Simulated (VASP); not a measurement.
# GePt: accuracy against cost in the speed settings and smearing, part 2 of 5

How sensitive are energy, pressure and forces of GePt to the speed settings and smearing? The series runs use LDA. The start is a cell from a database of measured crystal structures.

VASP 6.6.1; LDA; plane waves and PAW (Ge_d, Pt).

Still holding for the runs below: The k-mesh is coarse for a metal.

So far. Step 4 (Speed settings: KPAR = 1, NCORE = 8): Against the first of the series the energy stays within 0.01 meV an atom and the pressure within 0.01 GPa, after 13 cycles in 11 s.

**5. Speed settings: KPAR = 2, NCORE = 1**

Input file INCAR:

```
SYSTEM = GePt
PREC = Accurate
ENCUT = 410
EDIFF = 1E-06
NELM = 100
ISMEAR = -1
SIGMA = 0.05
LREAL = .FALSE.
ALGO = Normal
GGA = CA
NBANDS = 59
LASPH = .TRUE.
LORBIT = 11
LWAVE = .FALSE.
LCHARG = .FALSE.
KPAR = 2
NCORE = 1
ISIF = 2
```

Input file POSCAR:

```
GePt
1.0
    5.7190000000      0.0000000000      0.0000000000
    0.0000000000      3.6970000000      0.0000000000
    0.0000000000      0.0000000000      6.0840000000
Ge Pt
4 4
Direct
    0.1850000000      0.2500000000      0.5900000000
    0.3150000000      0.7500000000      0.0900000000
    0.6850000000      0.2500000000      0.9100000000
    0.8150000000      0.7500000000      0.4100000000
    0.9995000000      0.2500000000      0.1908000000
    0.5005000000      0.7500000000      0.6908000000
    0.4995000000      0.2500000000      0.3092000000
    0.0005000000      0.7500000000      0.8092000000
```

Input file KPOINTS:

```
Automatic mesh
0
Gamma
4 5 3
0 0 0
```

The projector-augmented-wave data sets are Ge_d and Pt (PBE family, release 64).

Command:

```sh
$ mpirun -np 8 vasp_std
```

The log of the run:

```text
[banner, memory and clock lines left out]
running    8 mpi-ranks, on    1 nodes
[...]
[... a notice as in an earlier step ...]

 [... a notice as in an earlier step ...]

 LDA part: xc-table for (Slater(with rela. corr.)+CA(PZ))
 , standard interpolation
 [... a notice as in an earlier step ...]

 POSCAR, INCAR and KPOINTS ok, starting setup
[...]
entering main loop
       N       E                     dE             d eps       ncg     rms          rms(c)
DAV:   1     0.108227695173E+04    0.10823E+04   -0.35660E+04  2948   0.361E+03
DAV:   2     0.149369721518E+03   -0.93291E+03   -0.88441E+03  2160   0.945E+02
DAV:   3    -0.433734951637E+02   -0.19274E+03   -0.18066E+03  2332   0.218E+02
DAV:   4    -0.573732601287E+02   -0.14000E+02   -0.13643E+02  2584   0.686E+01
[...]
DAV:  11    -0.550230058515E+02    0.38247E-04   -0.31225E-04  2420   0.123E-01    0.280E-02
DAV:  12    -0.550230063608E+02   -0.50928E-06   -0.27485E-05  2800   0.460E-02    0.104E-02
DAV:  13    -0.550230059376E+02    0.42321E-06   -0.13906E-06  1408   0.850E-03
   1 F= -.55023006E+02 E0= -.55012068E+02  d E =-.218761E-01
```

It took 10 s on 8 MPI ranks of AMD EPYC 7R43, shared host; peak memory 0.99 GiB; 77 s of CPU time.

OUTCAR, selected parts (step 5):

```text
  Total       -1.5242703     -1.2920686     -1.4426435      0.0000000      0.0000000      0.0000000
  in kB      -18.9851410    -16.0930140    -17.9684600      0.0000000      0.0000000      0.0000000
  external PRESSURE =     -17.6822050 kB  Pullay stress =       0.0000000 kB

 POSITION                                       TOTAL-FORCE (eV/Angst)
 -----------------------------------------------------------------------------------
      1.05802      0.92425      3.58956         0.042480     -0.000000     -0.097950
      1.80148      2.77275      0.54756        -0.042480      0.000000     -0.097950
      3.91752      0.92425      5.53644         0.042480     -0.000000      0.097950
      4.66098      2.77275      2.49444        -0.042480      0.000000      0.097950
      5.71614      0.92425      1.16083        -0.017153     -0.000000      0.057927
      2.86236      2.77275      4.20283         0.017153     -0.000000      0.057927
      2.85664      0.92425      1.88117        -0.017153     -0.000000     -0.057927
      0.00286      2.77275      4.92317         0.017153     -0.000000     -0.057927
 -----------------------------------------------------------------------------------
    total drift:                                0.000000     -0.000000      0.000000

[... 4 parts as in an earlier step ...]

[... 1 further part left out ...]
[key lines of the parts left out:]
E-fermi :   9.5615
```

Against the first of the series the energy stays within 0.01 meV an atom; the pressure moves by +0.01 GPa, after 13 cycles in 10 s.

**6. Speed settings: KPAR = 2, NCORE = 4**

Edit INCAR of step 5 so:

```diff
@@ -16,3 +16,3 @@
 KPAR = 2
-NCORE = 1
+NCORE = 4
 ISIF = 2
```

POSCAR is that of step 5.

KPOINTS is that of step 5.

Command:

```sh
$ mpirun -np 8 vasp_std
```

The log of the run:

```text
[banner, memory and clock lines left out]
running    8 mpi-ranks, on    1 nodes
[...]
[... a notice as in an earlier step ...]

 LDA part: xc-table for (Slater(with rela. corr.)+CA(PZ))
 , standard interpolation
 POSCAR, INCAR and KPOINTS ok, starting setup
[...]
entering main loop
       N       E                     dE             d eps       ncg     rms          rms(c)
DAV:   1     0.110383039854E+04    0.11038E+04   -0.35767E+04  2850   0.367E+03
DAV:   2     0.153762811816E+03   -0.95007E+03   -0.90531E+03  2124   0.974E+02
DAV:   3    -0.417276359967E+02   -0.19549E+03   -0.18366E+03  2252   0.223E+02
[... 1 cycle as in an earlier step ...]
DAV:   5    -0.577603283076E+02   -0.46798E+00   -0.46589E+00  2400   0.131E+01    0.239E+01
DAV:   6    -0.553680663097E+02    0.23923E+01   -0.93938E+00  2553   0.146E+01    0.976E+00
DAV:   7    -0.551002733198E+02    0.26779E+00   -0.82274E-01  2737   0.762E+00    0.528E+00
DAV:   8    -0.550263524674E+02    0.73921E-01   -0.17866E-01  2696   0.230E+00    0.751E-01
DAV:   9    -0.550237158058E+02    0.26367E-02   -0.17434E-02  2636   0.130E+00    0.379E-01
DAV:  10    -0.550230458314E+02    0.66997E-03   -0.35071E-03  2885   0.590E-01    0.833E-02
DAV:  11    -0.550230057094E+02    0.40122E-04   -0.32721E-04  2401   0.126E-01    0.282E-02
DAV:  12    -0.550230064039E+02   -0.69447E-06   -0.29286E-05  2762   0.476E-02    0.107E-02
DAV:  13    -0.550230059350E+02    0.46887E-06   -0.15219E-06  1446   0.956E-03
   1 F= -.55023006E+02 E0= -.55012068E+02  d E =-.218760E-01
```

The job ended after 9 s (8 MPI ranks; peak memory 0.9 GiB).

OUTCAR, selected parts (step 6):

```text
  Total       -1.5248143     -1.2923262     -1.4429373      0.0000000      0.0000000      0.0000000
  in kB      -18.9919158    -16.0962231    -17.9721187      0.0000000      0.0000000      0.0000000
  external PRESSURE =     -17.6867525 kB  Pullay stress =       0.0000000 kB

 POSITION                                       TOTAL-FORCE (eV/Angst)
 -----------------------------------------------------------------------------------
      1.05802      0.92425      3.58956         0.042500      0.000000     -0.097956
      1.80148      2.77275      0.54756        -0.042500     -0.000000     -0.097956
      3.91752      0.92425      5.53644         0.042500     -0.000000      0.097956
      4.66098      2.77275      2.49444        -0.042500     -0.000000      0.097956
      5.71614      0.92425      1.16083        -0.017205     -0.000000      0.057949
      2.86236      2.77275      4.20283         0.017205     -0.000000      0.057949
      2.85664      0.92425      1.88117        -0.017205     -0.000000     -0.057949
      0.00286      2.77275      4.92317         0.017205      0.000000     -0.057949
 -----------------------------------------------------------------------------------
    total drift:                                0.000000     -0.000000      0.000000

  FREE ENERGIE OF THE ION-ELECTRON SYSTEM (eV)
  ---------------------------------------------------
  free  energy   TOTEN  =       -55.0230059350 eV

  energy  without entropy=      -55.0011298920  energy(sigma->0) =      -55.01206791

[... 2 parts as in an earlier step ...]

[... 1 further part left out ...]
[key lines of the parts left out:]
E-fermi :   9.5615
```

Against the first of the series the energy stays within 0.01 meV an atom and the pressure within 0.01 GPa, after 13 cycles in 9 s.

**7. Speed settings: KPAR = 8, NCORE = 1**

Edit INCAR of step 6 so:

```diff
@@ -15,4 +15,4 @@
 LCHARG = .FALSE.
-KPAR = 2
-NCORE = 4
+KPAR = 8
+NCORE = 1
 ISIF = 2
```

POSCAR is that of step 6.

KPOINTS is that of step 6.

Command:

```sh
$ mpirun -np 8 vasp_std
```

The log of the run:

```text
[banner, memory and clock lines left out]
running    8 mpi-ranks, on    1 nodes
[...]
[... a notice as in an earlier step ...]

 [... a notice as in an earlier step ...]

 LDA part: xc-table for (Slater(with rela. corr.)+CA(PZ))
 , standard interpolation
 POSCAR, INCAR and KPOINTS ok, starting setup
[...]
entering main loop
       N       E                     dE             d eps       ncg     rms          rms(c)
DAV:   1     0.110383039853E+04    0.11038E+04   -0.35767E+04  2850   0.367E+03
DAV:   2     0.153762811798E+03   -0.95007E+03   -0.90531E+03  2124   0.974E+02
DAV:   3    -0.417276360022E+02   -0.19549E+03   -0.18366E+03  2252   0.223E+02
DAV:   4    -0.572923523980E+02   -0.15565E+02   -0.14959E+02  2557   0.719E+01
DAV:   5    -0.577603283081E+02   -0.46798E+00   -0.46589E+00  2400   0.131E+01    0.239E+01
DAV:   6    -0.553680663101E+02    0.23923E+01   -0.93938E+00  2553   0.146E+01    0.976E+00
[... 1 cycle as in an earlier step ...]
DAV:   8    -0.550263524678E+02    0.73921E-01   -0.17866E-01  2696   0.230E+00    0.751E-01
DAV:   9    -0.550237158054E+02    0.26367E-02   -0.17434E-02  2636   0.130E+00    0.379E-01
DAV:  10    -0.550230458305E+02    0.66997E-03   -0.35071E-03  2885   0.590E-01    0.833E-02
DAV:  11    -0.550230057097E+02    0.40121E-04   -0.32721E-04  2401   0.126E-01    0.282E-02
DAV:  12    -0.550230064024E+02   -0.69266E-06   -0.29286E-05  2762   0.476E-02    0.107E-02
DAV:  13    -0.550230059351E+02    0.46723E-06   -0.15219E-06  1446   0.956E-03
   1 F= -.55023006E+02 E0= -.55012068E+02  d E =-.218760E-01
```

Elapsed: 13 s, on 8 MPI ranks; peak memory 1.5 GiB; 96 s of CPU time.

OUTCAR, selected parts (step 7):

```text
  Total       -1.5248143     -1.2923262     -1.4429374      0.0000000      0.0000000      0.0000000
  in kB      -18.9919157    -16.0962223    -17.9721203      0.0000000      0.0000000      0.0000000
  external PRESSURE =     -17.6867528 kB  Pullay stress =       0.0000000 kB

 POSITION                                       TOTAL-FORCE (eV/Angst)
 -----------------------------------------------------------------------------------
      1.05802      0.92425      3.58956         0.042500      0.000000     -0.097956
      1.80148      2.77275      0.54756        -0.042500      0.000000     -0.097956
      3.91752      0.92425      5.53644         0.042500     -0.000000      0.097956
      4.66098      2.77275      2.49444        -0.042500      0.000000      0.097956
      5.71614      0.92425      1.16083        -0.017205     -0.000000      0.057949
      2.86236      2.77275      4.20283         0.017205     -0.000000      0.057949
      2.85664      0.92425      1.88117        -0.017205     -0.000000     -0.057949
      0.00286      2.77275      4.92317         0.017205     -0.000000     -0.057949
 -----------------------------------------------------------------------------------
    total drift:                                0.000000     -0.000000      0.000000

  FREE ENERGIE OF THE ION-ELECTRON SYSTEM (eV)
  ---------------------------------------------------
  free  energy   TOTEN  =       -55.0230059351 eV

  energy  without entropy=      -55.0011298921  energy(sigma->0) =      -55.01206791

[... 2 parts as in an earlier step ...]

[... 1 further part left out ...]
[key lines of the parts left out:]
E-fermi :   9.5615
```

Against the first of the series the energy stays within 0.01 meV an atom and the pressure within 0.01 GPa, after 13 cycles in 13 s.

**8. Speed settings: LREAL = Auto**

Edit INCAR of step 7 so:

```diff
@@ -7,3 +7,3 @@
 SIGMA = 0.05
-LREAL = .FALSE.
+LREAL = Auto
 ALGO = Normal
@@ -15,4 +15,4 @@
 LCHARG = .FALSE.
-KPAR = 8
-NCORE = 1
+KPAR = 4
+NCORE = 2
 ISIF = 2
```

POSCAR is that of step 7.

KPOINTS is that of step 7.

Command:

```sh
$ mpirun -np 8 vasp_std
```

The log of the run:

```text
[banner, memory and clock lines left out]
running    8 mpi-ranks, on    1 nodes
[...]
|                                                                             |
|               ----> ADVICE to this user running VASP <----                  |
|                                                                             |
|     You have a (more or less) 'small supercell' and for smaller cells       |
|     it is recommended to use the reciprocal-space projection scheme!        |
|     The real-space optimization is not efficient for small cells and it     |
|     is also less accurate ...                                               |
|     Therefore, set LREAL=.FALSE. in the INCAR file.                         |
|                                                                             |

 [... a notice as in an earlier step ...]

 LDA part: xc-table for (Slater(with rela. corr.)+CA(PZ))
 , standard interpolation
 POSCAR, INCAR and KPOINTS ok, starting setup
[...]
entering main loop
       N       E                     dE             d eps       ncg     rms          rms(c)
DAV:   1     0.110345779780E+04    0.11035E+04   -0.35767E+04  2850   0.367E+03
DAV:   2     0.153633021970E+03   -0.94982E+03   -0.90514E+03  2124   0.974E+02
DAV:   3    -0.417340915821E+02   -0.19537E+03   -0.18358E+03  2244   0.223E+02
DAV:   4    -0.572961142555E+02   -0.15562E+02   -0.14976E+02  2557   0.719E+01
[...]
DAV:  11    -0.550248485062E+02    0.39821E-04   -0.32698E-04  2409   0.126E-01    0.282E-02
DAV:  12    -0.550248492017E+02   -0.69545E-06   -0.29224E-05  2765   0.475E-02    0.107E-02
DAV:  13    -0.550248487319E+02    0.46979E-06   -0.15242E-06  1446   0.957E-03
   1 F= -.55024849E+02 E0= -.55013911E+02  d E =-.218759E-01
```

Elapsed: 13 s, on 8 MPI ranks; peak memory 1.2 GiB; 100 s of CPU time.

From OUTCAR (step 8):

```text
  Total       -1.5206296     -1.2681107     -1.4432936      0.0000000      0.0000000      0.0000000
  in kB      -18.9397945    -15.7946135    -17.9765568      0.0000000      0.0000000      0.0000000
  external PRESSURE =     -17.5703216 kB  Pullay stress =       0.0000000 kB

 POSITION                                       TOTAL-FORCE (eV/Angst)
 -----------------------------------------------------------------------------------
      1.05802      0.92425      3.58956         0.042475     -0.000000     -0.097880
      1.80148      2.77275      0.54756        -0.042475     -0.000000     -0.097880
      3.91752      0.92425      5.53644         0.042475      0.000000      0.097880
      4.66098      2.77275      2.49444        -0.042475     -0.000000      0.097880
      5.71614      0.92425      1.16083        -0.017463      0.000000      0.052289
      2.86236      2.77275      4.20283         0.017463      0.000000      0.052289
      2.85664      0.92425      1.88117        -0.017463      0.000000     -0.052289
      0.00286      2.77275      4.92317         0.017463      0.000000     -0.052289
 -----------------------------------------------------------------------------------
    total drift:                               -0.000000     -0.000000      0.000000

  FREE ENERGIE OF THE ION-ELECTRON SYSTEM (eV)
  ---------------------------------------------------
  free  energy   TOTEN  =       -55.0248487319 eV

  energy  without entropy=      -55.0029728758  energy(sigma->0) =      -55.01391080

[... 2 parts as in an earlier step ...]

[... 1 further part left out ...]
[key lines of the parts left out:]
E-fermi :   9.5616
```

Against the first of the series the energy moves by -0.23 meV an atom and the pressure by +0.02 GPa, after 13 cycles in 13 s.

**9. Speed settings: NSIM = 1**

Edit INCAR of step 8 so:

```diff
@@ -7,3 +7,3 @@
 SIGMA = 0.05
-LREAL = Auto
+LREAL = .FALSE.
 ALGO = Normal
@@ -18 +18,2 @@
 ISIF = 2
+NSIM = 1
```

POSCAR is that of step 8.

KPOINTS is that of step 8.

Command:

```sh
$ mpirun -np 8 vasp_std
```

The log of the run:

```text
[banner, memory and clock lines left out]
running    8 mpi-ranks, on    1 nodes
[...]
[... a notice as in an earlier step ...]

 LDA part: xc-table for (Slater(with rela. corr.)+CA(PZ))
 , standard interpolation
 POSCAR, INCAR and KPOINTS ok, starting setup
[...]
entering main loop
       N       E                     dE             d eps       ncg     rms          rms(c)
DAV:   1     0.177535796375E+04    0.17754E+04   -0.25762E+04  2514   0.367E+03
DAV:   2     0.300055390622E+03   -0.14753E+04   -0.14128E+04  2126   0.945E+02
DAV:   3    -0.218865973259E+02   -0.32194E+03   -0.29945E+03  2179   0.269E+02
DAV:   4    -0.562056352463E+02   -0.34319E+02   -0.32203E+02  2483   0.968E+01
[...]
DAV:  11    -0.550230064277E+02    0.36376E-04   -0.31810E-04  2645   0.130E-01    0.257E-02
DAV:  12    -0.550230062281E+02    0.19953E-06   -0.43257E-05  2627   0.681E-02    0.945E-03
DAV:  13    -0.550230059409E+02    0.28723E-06   -0.19355E-06  1383   0.905E-03
   1 F= -.55023006E+02 E0= -.55012068E+02  d E =-.218761E-01
```

It took 9.8 s on 8 MPI ranks; peak memory 1.2 GiB; 73 s of CPU time.

From OUTCAR (step 9):

```text
  Total       -1.5205186     -1.2885374     -1.4387606     -0.0000000      0.0000000      0.0000000
  in kB      -18.9384129    -16.0490327    -17.9200980     -0.0000000      0.0000000      0.0000000
  external PRESSURE =     -17.6358479 kB  Pullay stress =       0.0000000 kB

 POSITION                                       TOTAL-FORCE (eV/Angst)
 -----------------------------------------------------------------------------------
      1.05802      0.92425      3.58956         0.042682      0.000000     -0.097932
      1.80148      2.77275      0.54756        -0.042682      0.000000     -0.097932
      3.91752      0.92425      5.53644         0.042682      0.000000      0.097932
      4.66098      2.77275      2.49444        -0.042682     -0.000000      0.097932
      5.71614      0.92425      1.16083        -0.017162      0.000000      0.057999
      2.86236      2.77275      4.20283         0.017162      0.000000      0.057999
      2.85664      0.92425      1.88117        -0.017162      0.000000     -0.057999
      0.00286      2.77275      4.92317         0.017162     -0.000000     -0.057999
 -----------------------------------------------------------------------------------
    total drift:                                0.000000     -0.000000      0.000000

  FREE ENERGIE OF THE ION-ELECTRON SYSTEM (eV)
  ---------------------------------------------------
  free  energy   TOTEN  =       -55.0230059409 eV

  energy  without entropy=      -55.0011298845  energy(sigma->0) =      -55.01206791

[... 2 parts as in an earlier step ...]

[... 1 further part left out ...]
[key lines of the parts left out:]
E-fermi :   9.5615
```

Against the first of the series the energy stays within 0.01 meV an atom; the pressure moves by +0.01 GPa, after 13 cycles in 9.8 s.

**10. Speed settings: NSIM = 8**

Edit INCAR of step 9 so:

```diff
@@ -18,2 +18,2 @@
 ISIF = 2
-NSIM = 1
+NSIM = 8
```

POSCAR is that of step 9.

KPOINTS is that of step 9.

Command:

```sh
$ mpirun -np 8 vasp_std
```

The log of the run:

```text
[... set-up lines as in an earlier step ...]
 entering main loop
       N       E                     dE             d eps       ncg     rms          rms(c)
DAV:   1     0.786413723053E+03    0.78641E+03   -0.40671E+04  2754   0.367E+03
DAV:   2     0.602598603005E+02   -0.72615E+03   -0.69170E+03  2124   0.784E+02
DAV:   3    -0.530836716211E+02   -0.11334E+03   -0.10936E+03  2443   0.172E+02
DAV:   4    -0.576542571948E+02   -0.45706E+01   -0.45507E+01  2437   0.401E+01
[...]
DAV:  11    -0.550230053904E+02    0.34890E-04   -0.20348E-04  2415   0.104E-01    0.263E-02
DAV:  12    -0.550230063167E+02   -0.92630E-06   -0.14858E-05  2753   0.286E-02    0.779E-03
DAV:  13    -0.550230059043E+02    0.41236E-06   -0.93833E-07  1480   0.728E-03
   1 F= -.55023006E+02 E0= -.55012067E+02  d E =-.218775E-01
```

The job ended after 10 s (8 MPI ranks; peak memory 1.3 GiB).

From OUTCAR (step 10):

```text
  Total       -1.5099654     -1.2780862     -1.4281804      0.0000000      0.0000000      0.0000000
  in kB      -18.8069698    -15.9188610    -17.7883188      0.0000000      0.0000000      0.0000000
  external PRESSURE =     -17.5047165 kB  Pullay stress =       0.0000000 kB

 POSITION                                       TOTAL-FORCE (eV/Angst)
 -----------------------------------------------------------------------------------
      1.05802      0.92425      3.58956         0.042624     -0.000000     -0.097928
      1.80148      2.77275      0.54756        -0.042624      0.000000     -0.097928
      3.91752      0.92425      5.53644         0.042624     -0.000000      0.097928
      4.66098      2.77275      2.49444        -0.042624      0.000000      0.097928
      5.71614      0.92425      1.16083        -0.017119     -0.000000      0.057723
      2.86236      2.77275      4.20283         0.017119     -0.000000      0.057723
      2.85664      0.92425      1.88117        -0.017119     -0.000000     -0.057723
      0.00286      2.77275      4.92317         0.017119     -0.000000     -0.057723
 -----------------------------------------------------------------------------------
    total drift:                                0.000000     -0.000000      0.000000

  FREE ENERGIE OF THE ION-ELECTRON SYSTEM (eV)
  ---------------------------------------------------
  free  energy   TOTEN  =       -55.0230059043 eV

  energy  without entropy=      -55.0011284118  energy(sigma->0) =      -55.01206716

[... 2 parts as in an earlier step ...]

[... 1 further part left out ...]
[key lines of the parts left out:]
E-fermi :   9.5615
```

Against the first of the series the energy stays within 0.01 meV an atom; the pressure moves by +0.02 GPa, after 13 cycles in 10 s.

[end of part 2 of 5]

[Lines on the potential files, build, host, timing and source positions are cut from VASP's logs without a mark.]

[Logs are printed without paths, hosts, clocks, repeated set-up lines and the standing remarks that a program may print on its own settings, such as how far it seeks lower states.]

[Hosts, paths, dates, database ids (printed as entryN), source tags and the programs' standing remarks are cut or masked in the printed files.]

[A measured line is paired with the nearest computed mode of its activity, which favours agreement.]

[In band tables of VASP the shares of atoms and orbitals are scaled to a sum of 1 inside the atoms' spheres.]
